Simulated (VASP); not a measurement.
# CsPbBr3 (Imma) in VASP: single point with PBEsol

Aim: the single point of CsPbBr3 with PBEsol.

All numbers are computed with VASP 6.6.1; they aren't measurements. Logs are shortened: lines on timing, memory, paths and dates and some standing lists are left out, and cuts for length are marked.

## 1. The cell of the first run

It takes space group Imma (No. 74, orthorhombic). The conventional cell has a = 8.303 Å, b = 11.742 Å, c = 8.303 Å, α = 90.00°, β = 90.00°, γ = 90.00°. Within 5.4 Å of Cs (site symmetry mm2) lie 12 Br at 4.11 to 4.19 Å and 8 Pb at 5.08 Å. Pb (site symmetry 2/m) has 6 Br at 2.94 Å within 3.9 Å. Within 3.9 Å of Br (site symmetry mm2) lie 2 Pb at 2.94 Å. Within 3.9 Å of Br (site symmetry 2) lie 2 Pb at 2.94 Å.

## 2. Single point, PBEsol

INCAR

```
PREC     = Accurate       # precision mode
ENCUT    = 520            # plane-wave cutoff, eV
EDIFF    = 1E-6           # SCF threshold, eV
ISMEAR   = 0              # smearing method
SIGMA    = 0.02           # smearing width, eV
LREAL    = F              # projectors in reciprocal space
LASPH    = T              # aspherical terms in the spheres
NELM     = 80             # most SCF steps
ALGO     = Normal         # electronic algorithm
ISIF     = 2              # what is computed and relaxed
LWAVE    = F              # write WAVECAR
LCHARG   = F              # write CHGCAR
GGA      = PS             # functional
NBANDS   = 55             # bands
KPAR     = 4
```

KPOINTS

```
regular mesh
0
Gamma
  8 8 8
```

POSCAR

```
CsPbBr3
1.0
    5.8712043419      5.8712043419      0.0000000000
    5.8712043419      0.0000000000      5.8712043419
    5.8712043419      0.0000000000     -5.8712043419
Cs Pb Br
2 2 6
Direct
    0.0000000000      0.0000000000      0.0000000000
    0.0000000000      0.5000000000      0.5000000000
    0.5000000000      0.2500000000      0.7500000000
    0.5000000000      0.7500000000      0.2500000000
    0.4951825435      0.0048174565      0.0048174565
    0.5048174565      0.4951825435      0.4951825435
    0.0000000000      0.5024087282     -0.0024087282
    0.0000000000     -0.0024087282      0.5024087282
    0.5000000000     -0.0024087282      0.5024087282
    0.5000000000      0.5024087282     -0.0024087282
```

Potentials or basis: VASP PAW PBE potentials, release 64 (Cs_sv, Pb_d, Br).

Launch:

```
cat potpaw_PBE.64/Cs_sv/POTCAR potpaw_PBE.64/Pb_d/POTCAR potpaw_PBE.64/Br/POTCAR > POTCAR
mpirun -np 4 vasp_std > vasp.out
```

OUTCAR:

```text
PREC = Accurate
   ENCUT = 520
   EDIFF = 1E-6
   ISMEAR = 0
   LREAL = F
   LASPH = T
   NELM = 80
   ISIF = 2
   GGA = PS

 ion  position               nearest neighbor table
   1  0.000  0.000  0.000-
   2  0.000  0.500  0.500-
   3  0.500  0.250  0.750-   8 2.94   9 2.94  10 2.94   7 2.94   5 2.94   6 2.94
   4  0.500  0.750  0.250-   7 2.94   9 2.94  10 2.94   8 2.94   5 2.94   6 2.94
   5  0.495  0.005  0.005-   3 2.94   4 2.94
   6  0.505  0.495  0.495-   3 2.94   4 2.94
   7  0.000  0.502  0.998-   3 2.94   4 2.94
   8  0.000  0.998  0.502-   4 2.94   3 2.94
   9  0.500  0.998  0.502-   3 2.94   4 2.94
  10  0.500  0.502  0.998-   3 2.94   4 2.94

  LATTYP: Found a face centered cubic cell.
 ALAT       =    11.7424086838

  Lattice vectors:

 A1 = (   5.8712043419,   5.8712043419,   0.0000000000)
 A2 = (   5.8712043419,   0.0000000000,  -5.8712043419)
 A3 = (   0.0000000000,   5.8712043419,  -5.8712043419)

Analysis of symmetry for initial positions (statically):
=====================================================================
 Subroutine PRICEL returns:
 Original cell was already a primitive cell.

 Routine SETGRP: Setting up the symmetry group for a
 face centered cubic supercell.

 Subroutine GETGRP returns: Found  8 space group operations
 (whereof  4 operations were pure point group operations)
 out of a pool of 48 trial point group operations.

The static configuration has the point symmetry C_2v.
 The point group associated with its full space group is D_2h.

Analysis of symmetry for dynamics (positions and initial velocities):
=====================================================================
 Subroutine PRICEL returns:
 Original cell was already a primitive cell.

 Routine SETGRP: Setting up the symmetry group for a
 face centered cubic supercell.

 Subroutine GETGRP returns: Found  8 space group operations
 (whereof  4 operations were pure point group operations)
 out of a pool of 48 trial point group operations.

The dynamic configuration has the point symmetry C_2v.
 The point group associated with its full space group is D_2h.

 Subroutine INISYM returns: Found  8 space group operations
 (whereof  4 operations are pure point group operations),
 and found     1 'primitive' translations

----------------------------------------------------------------------------------------

                                     Primitive cell

  volume of cell :     404.7730

  direct lattice vectors                    reciprocal lattice vectors
     5.871204342  5.871204342  0.000000000     0.000000000  0.170322806  0.000000000
     5.871204342  0.000000000  5.871204342     0.085161403 -0.085161403  0.085161403
     5.871204342  0.000000000 -5.871204342     0.085161403 -0.085161403 -0.085161403

  length of vectors
     8.303136808  8.303136808  8.303136808     0.170322806  0.147503877  0.147503877

  position of ions in fractional coordinates (direct lattice)
     0.000000000  0.000000000  0.000000000
     0.000000000  0.500000000  0.500000000
     0.500000000  0.250000000  0.750000000
     0.500000000  0.750000000  0.250000000
     0.495182544  0.004817456  0.004817456
     0.504817456  0.495182544  0.495182544
     0.000000000  0.502408728  0.997591272
     0.000000000  0.997591272  0.502408728
     0.500000000  0.997591272  0.502408728
     0.500000000  0.502408728  0.997591272

  ion indices of the primitive-cell ions
   primitive index   ion index
                 1           1
                 2           2
                 3           3
                 4           4
                 5           5
                 6           6
                 7           7
                 8           8
                 9           9
                10          10

----------------------------------------------------------------------------------------

 KPOINTS: regular mesh

Automatic generation of k-mesh.
 Grid dimensions read from file:
 generate k-points for:    8    8    8

 Generating k-lattice:

  Cartesian coordinates                     Fractional coordinates (reciprocal lattice)
     0.000000000  0.021290351  0.000000000     0.125000000  0.000000000  0.000000000
     0.010645175 -0.010645175  0.010645175     0.000000000  0.125000000  0.000000000
     0.010645175 -0.010645175 -0.010645175     0.000000000  0.000000000  0.125000000

  Length of vectors
     0.021290351  0.018437985  0.018437985

  Shift w.r.t. Gamma in fractional coordinates (k-lattice)
     0.000000000  0.000000000  0.000000000

 Subroutine IBZKPT returns following result:
 ===========================================

 Found     95 irreducible k-points:

 Following reciprocal coordinates:
            Coordinates               Weight
  0.000000  0.000000  0.000000      1.000000
  0.125000  0.000000  0.000000      4.000000
  0.000000 -0.125000  0.125000      2.000000
  0.250000  0.000000  0.000000      4.000000
  0.000000 -0.250000  0.250000      2.000000
  0.375000  0.000000  0.000000      4.000000
[... 16 lines left out ...]
 -0.125000  0.500000  0.375000      4.000000
  0.000000  0.250000  0.000000      4.000000
 [... further k-points ...]
   k-points           NKPTS =     95   k-points in BZ     NKDIM =     95   number of bands    NBANDS=     55
   number of dos      NEDOS =    301   number of ions     NIONS =     10
   total plane-waves  NPLWV = 262144
   dimension x,y,z NGX =    64 NGY =   64 NGZ =   64
   dimension x,y,z NGXF=   128 NGYF=  128 NGZF=  128
   ions per type =               2   2   6
   NGX,Y,Z   is equivalent  to a cutoff of  12.81, 12.81, 12.81 a.u.
   NGXF,Y,Z  is equivalent  to a cutoff of  25.63, 25.63, 25.63 a.u.
 SYSTEM =  unknown system
   PREC   = accura    normal or accurate (medium, high low for compatibility)
   ISTART =      0    job   : 0-new  1-cont  2-samecut
   ICHARG =      2    charge: 1-file 2-atom 10-const
   ISPIN  =      1    spin polarized calculation?
   LNONCOLLINEAR =      F non collinear calculations
   LSORBIT =      F    spin-orbit coupling
   LASPH  =      T    aspherical Exc in radial PAW
   ENCUT  =  520.0 eV  38.22 Ry    6.18 a.u.  15.44 15.44 15.44*2*pi/ulx,y,z
   NELM   =     80;   NELMIN=  2; NELMDL= -5     # of ELM steps
   EDIFF  = 0.1E-05   stopping-criterion for ELM
   LREAL  =      F    real-space projection
   EDIFFG = 0.1E-04   stopping-criterion for IOM
   NSW    =      0    number of steps for IOM
   IBRION =     -1    ionic relax: 0-MD 1-quasi-New 2-CG
   NFREE  =      0    steps in history (QN), initial steepest desc. (CG)
   ISIF   =      2    stress and relaxation
   ISYM   =      2    0-nonsym 1-usesym 2-fastsym
   POTIM  = 0.5000    time-step for ionic-motion
   TEBEG  =    0.0;   TEEND  =   0.0 temperature during run
   PSTRESS=    0.0 pullay stress
   NELECT =      88.0000    total number of electrons
   NUPDOWN=      -1.0000    fix difference up-down
   EMIN   =  10.00;   EMAX   =-10.00  energy-range for DOS
   EFERMI =   0.00;   METHOD = LEGACY
   ISMEAR =     0;   SIGMA  =   0.02  broadening in eV -4-tet -1-fermi 0-gaus
   EFERMI_NEDOS =   21; number of points for ismear=-14 and -15
   IALGO  =     38    algorithm
   IMIX   =      4    mixing-type and parameters
     AMIX     =   0.40;   BMIX     =  1.00
     AMIX_MAG =   1.60;   BMIX_MAG =  1.00
  volume/ion in A,a.u.               =      40.48       273.15
  Fermi-wavevector in a.u.,A,eV,Ry     =   0.984385  1.860219 13.184246  0.969015
  Thomas-Fermi vector in A             =   2.115614
   LORBIT       =      0    0 simple, 1 ext, 2 COOP (PROOUT), +10 PAW based schemes
   GGA     = PS    functional components
   LHFCALC =     F    Hartree Fock is set to
   AEXX    =    0.0000 exact exchange contribution
   IVDW    =     0    specifies the selected vdW correction
   LEPSILON=     F    determine dielectric tensor
   LRPA    =     F    only Hartree local field effects (RPA)
 non-spin polarized calculation
 Gauss-broadening in eV      SIGMA  =   0.02
  energy-cutoff  :      520.00
  volume of cell :      404.77
 maximum number of plane-waves:     10969
 NGX is ok and might be reduce to    64
   NGX = 31   NGY = 31   NGZ = 31

 number of electron      87.9999994 magnetization

 Free energy of the ion-electron system (eV)
  ---------------------------------------------------
  ext. energy  EPLUGINS =         0.00000000
  ---------------------------------------------------
  free energy    TOTEN  =       -33.62346727 eV

  energy without entropy =      -33.62346727  energy(sigma->0) =      -33.62346727

 E-fermi :   1.3285     XC(G=0):  -7.8153

 val. band max:        1.1969644024   @ k =   0.0000   0.0000   0.0000
 cond. band min:       2.6296399943   @ k =   0.0000   0.0000   0.0000
 fundamental gap:      1.4326755919
 Fermi energy:         1.3285366977

 k-point     1 :       0.0000    0.0000    0.0000
  band No.  band energies     occupation
      1     -20.2514      2.00000
      2     -20.2486      2.00000
      3     -15.6205      2.00000
      4     -15.6204      2.00000
      5     -15.5121      2.00000
      6     -15.5121      2.00000
[... 47 lines left out ...]
     54       5.9609      0.00000
     55       6.3236      0.00000

 k-point     2 :       0.1250    0.0000    0.0000
  band No.  band energies     occupation
      1     -20.2512      2.00000
      2     -20.2487      2.00000
      3     -15.6204      2.00000
      4     -15.6109      2.00000
      5     -15.5237      2.00000
      6     -15.5121      2.00000
[... 47 lines left out ...]
     54       6.0551      0.00000
     55       6.3933      0.00000

 k-point     3 :       0.0000   -0.1250    0.1250
  band No.  band energies     occupation
      1     -20.2512      2.00000
      2     -20.2487      2.00000
      3     -15.6205      2.00000
      4     -15.6108      2.00000
      5     -15.5237      2.00000
      6     -15.5121      2.00000
[... 1152 lines left out ...]
 k-point    23 :      -0.1250    0.5000    0.3750
  band No.  band energies     occupation
      1     -20.2503      2.00000
      2     -20.2494      2.00000
      3     -15.6166      2.00000
      4     -15.5871      2.00000
      5     -15.5543      2.00000
      6     -15.5167      2.00000
[... 47 lines left out ...]
     54       6.3699      0.00000
     55       6.5733      0.00000

 k-point    24 :       0.0000    0.2500    0.0000
  band No.  band energies     occupation
      1     -20.2509      2.00000
      2     -20.2489      2.00000
      3     -15.6059      2.00000
      4     -15.6059      2.00000
      5     -15.5294      2.00000
      6     -15.5294      2.00000
[... 47 lines left out ...]
     54       6.1404      0.00000
     55       6.5046      0.00000

 [... further k-points ...]
[... 5 lines left out ...]
  --------------------------------------------------------------------------------------
  -------------------------------------------------------------------------------------
  Total       -0.0363961     -0.0363961     -0.0409644     -0.0008951      0.0000000      0.0000000
  in kB       -0.1440633     -0.1440633     -0.1621456     -0.0035431      0.0000000      0.0000000
  external PRESSURE =      -0.1500907 kB  Pullay stress =       0.0000000 kB

 VOLUME and BASIS-vectors are now :
 -----------------------------------------------------------------------------
  energy-cutoff  :      520.00
  volume of cell :      404.77
      direct lattice vectors                 reciprocal lattice vectors
     5.871204342  5.871204342  0.000000000     0.000000000  0.170322806  0.000000000
     5.871204342  0.000000000  5.871204342     0.085161403 -0.085161403  0.085161403
     5.871204342  0.000000000 -5.871204342     0.085161403 -0.085161403 -0.085161403

 POSITION                                       TOTAL-FORCE (eV/Angst)
 -----------------------------------------------------------------------------------
      0.00000      0.00000      0.00000        -0.000017      0.000017     -0.000000
      5.87120      0.00000      0.00000         0.000017     -0.000017     -0.000000
      8.80681      2.93560     -2.93560        -0.000000     -0.000000     -0.000000
      8.80681      2.93560      2.93560        -0.000000     -0.000000     -0.000000
      2.96389      2.90732      0.00000         0.007737     -0.007737     -0.000000
      8.77852      2.96389      0.00000        -0.007737      0.007737     -0.000000
      8.80681      0.00000     -2.90732        -0.000000     -0.000000      0.007948
      8.80681      0.00000      2.90732        -0.000000     -0.000000     -0.007948
     11.74241      2.93560      2.90732        -0.000000     -0.000000     -0.007948
     11.74241      2.93560     -2.90732        -0.000000     -0.000000      0.007948
 -----------------------------------------------------------------------------------
    total drift:                               -0.000000      0.000000      0.000000

  FREE ENERGIE OF THE ION-ELECTRON SYSTEM (eV)
  ---------------------------------------------------
  free  energy   TOTEN  =       -33.6234672720 eV

  energy  without entropy=      -33.6234672720  energy(sigma->0) =      -33.62346727
```

Run time: 5.9 min. Hardware: 4 MPI ranks of Intel Xeon 6975P-C (Granite Rapids), shared host; peak memory 1.8 GiB.

What came out:

* Free energy: -33.6235 eV
* Pressure: 0.0 GPa
* Largest force: 0.011 eV/Å
* Band gap on the k mesh: 1.43 eV

Forces on the atoms (eV/Å):
```
Cs   0.000  0.000  0.000
Cs   0.000  0.000  0.000
Pb   0.000  0.000  0.000
Pb   0.000  0.000  0.000
Br   0.008 -0.008  0.000
Br  -0.008  0.008  0.000
Br   0.000  0.000  0.008
Br   0.000  0.000 -0.008
Br   0.000  0.000 -0.008
Br   0.000  0.000  0.008
```

Levels at points of the mesh, in eV from the valence-band top:
```tsv
k point	band 41	band 42	band 43	band 44	band 45	band 46	band 47	band 48
(0.00, 0.00, 0.00)	-1.67	-1.67	-1.67	0.00	1.43	1.43	1.43	2.88
(0.50, 0.00, 0.00)	-2.16	-1.69	-1.44	-0.71	2.00	2.00	2.50	4.36
(0.00, 0.50, 0.50)	-2.16	-1.69	-1.44	-0.71	2.00	2.00	2.50	4.36
(0.00, 0.50, 0.00)	-1.95	-1.94	-1.94	-1.94	3.59	3.59	3.59	3.60
(0.50, 0.50, 0.00)	-1.95	-1.95	-1.93	-1.93	3.59	3.59	3.60	3.60
```

Caveat: the PAW data sets were made with another functional, which shifts forces and pressure a little; spin-orbit coupling is left out, which moves the levels of the heavy elements.
